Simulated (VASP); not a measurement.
OSZICAR of a VASP run on Ag$_{2}$O (cuprite):

OSZICAR:
```
       N       E                     dE             d eps       ncg     rms          rms(c)
DAV:   1     0.400216899215E+03    0.40022E+03   -0.28842E+04  1320   0.163E+03
DAV:   2     0.113497532468E+02   -0.38887E+03   -0.37650E+03  1429   0.362E+02
DAV:   3    -0.118619412832E+02   -0.23212E+02   -0.22961E+02  1539   0.858E+01
DAV:   4    -0.121516132643E+02   -0.28967E+00   -0.28937E+00  1449   0.105E+01
DAV:   5    -0.121545834023E+02   -0.29701E-02   -0.29687E-02  1499   0.100E+00    0.207E+01
DAV:   6    -0.831704776153E+01    0.38375E+01   -0.25958E+01  1637   0.376E+01    0.122E+01
DAV:   7    -0.799467876986E+01    0.32237E+00   -0.24640E+00  1491   0.129E+01    0.872E+00
DAV:   8    -0.809918832842E+01   -0.10451E+00   -0.15852E+00  1384   0.680E+00    0.403E+00
DAV:   9    -0.797249343167E+01    0.12669E+00   -0.39927E-01  1613   0.395E+00    0.834E-01
DAV:  10    -0.797185285231E+01    0.64058E-03   -0.35283E-02  1346   0.109E+00    0.234E-01
DAV:  11    -0.797187556383E+01   -0.22712E-04   -0.69315E-04  1558   0.159E-01    0.163E-01
DAV:  12    -0.797187166278E+01    0.39011E-05   -0.16874E-04  1333   0.954E-02    0.380E-02
DAV:  13    -0.797185147073E+01    0.20192E-04   -0.10836E-04  1877   0.776E-02    0.119E-02
DAV:  14    -0.797185219588E+01   -0.72515E-06   -0.95347E-06  1294   0.203E-02
   1 F= -.79718522E+01 E0= -.79720108E+01  d E =-.797185E+01
```

**Question.** Which electronic solver shows in the log?

**Answer.** It is blocked Davidson (ALGO = Normal, or the opening steps of other solvers). The INCAR had ALGO = Normal.

**Question.** Can the final energy be trusted as converged?

**Answer.** The run converged. It stopped with EDIFF = 1E-6, NELM = 100, NSW = 60 and EDIFFG = -0.02 after 1 ionic step (rev-vdW-DF2, plane waves, VASP's PBE PAW potentials (set 64)).

The compound is Ag2O in the cuprite structure. It was relaxed first. The start is the result of an earlier pass.
